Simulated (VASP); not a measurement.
These are TPSS meta-GGA, VASP's PBE PAW potentials (set 64) (plane waves; VASP 6.6.1) values and carry that method's errors.

Input for VASP

### KPOINTS
```
Automatic mesh
0
Gamma
3 3 3
0 0 0
```

**POSCAR**
```
CsSnI3
1
    6.3067584009    -0.0000000000    -0.0000000000
    0.0000000000     6.3067584009    -0.0000000000
    0.0000000000     0.0000000000     6.3067584009
Cs Sn I
1 1 3
Direct
  0.0000000000   0.0000000000   0.0000000000
  0.5000000000   0.5000000000   0.5000000000
  0.5000000000   0.0000000000   0.5000000000
  0.0000000000   0.5000000000   0.5000000000
  0.5000000000   0.5000000000   0.0000000000
```

**INCAR**
```
! general
SYSTEM  = CsSnI3
PREC    = Accurate
ENCUT   = 520
LREAL   = .False.
LASPH   = .True.

! electronic loop
EDIFF   = 1E-6
NELM    = 100
ALGO    = Normal
LMAXMIX = 4
LMIXTAU = .True.

! smearing
ISMEAR  = 0
SIGMA   = 0.05

! functional
METAGGA = TPSS

! ions
IBRION  = 2
NSW     = 60
ISIF    = 3
EDIFFG  = -0.02

! output
LWAVE   = .False.
LCHARG  = .False.
```

POTCAR, in this order: Cs_sv Sn_d I (PBE.64 set). Program: vasp_std.

Energy and stress use the plane-wave basis of the starting cell.

**Question.** Predict the energy per atom (σ→0), volume per atom.

**Answer.** 
```
Property                        Result
---------------------  ---------------
energy per atom (σ→0)  -10.829 eV/atom
volume per atom         48.56 Å^3/atom
```

File OSZICAR:
```
...
DAV:   5    -0.541432707251E+02    0.37144E-03   -0.12372E-03   210   0.329E-01    0.840E-02
DAV:   6    -0.541437159376E+02   -0.44521E-03   -0.95337E-04   212   0.289E-01    0.806E-03
DAV:   7    -0.541437167406E+02   -0.80298E-06   -0.52468E-05   216   0.727E-02    0.109E-02
DAV:   8    -0.541437339155E+02   -0.17175E-04   -0.11489E-05   208   0.297E-02    0.491E-03
DAV:   9    -0.541437355038E+02   -0.15883E-05   -0.56899E-06   212   0.202E-02    0.229E-03
DAV:  10    -0.541437339658E+02    0.15380E-05   -0.82737E-07   130   0.841E-03    0.915E-04
DAV:  11    -0.541437343689E+02   -0.40314E-06   -0.73322E-07   132   0.741E-03
   3 F= -.54143734E+02 E0= -.54143734E+02  d E =-.127525E-01
```

The compound is CsSnI3 in the cubic perovskite structure, the ideal cubic form; the compound distorts at low or room temperature. This run relaxes it. Symmetry was kept, so distortions that lower it aren't found. The start is the result of an earlier pass.
